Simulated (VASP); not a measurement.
A 71-atom supercell of GaN (wurtzite) holds C on the N site with a neighbouring Ga vacancy in charge state -1. It is relaxed twice, with the total moment held at 1 and at 3 μB. Computed with PBE GGA, VASP's PBE PAW potentials (set 64) (plane waves; VASP 6.6.1). Run with PREC = Normal, LREAL = Auto, ISYM = 0, NELECT = 285.0, EDIFF = 1E-5, 400 eV cut-off, 1×1×1 Γ-centred mesh, Gaussian smearing of 0.050 eV, potentials Ga N C.

The cell is charged, with a uniform compensating background. The supercell is sampled at Γ alone, which is coarse: total energies, pressure and levels can be off, energies of defects by several tenths of an eV.

Task: Which spin state lies lower, and by how much?

Result: The state with 1 μB lies lower, by 0.24 eV.

The cell is a supercell with a defect, built from GaN (wurtzite).
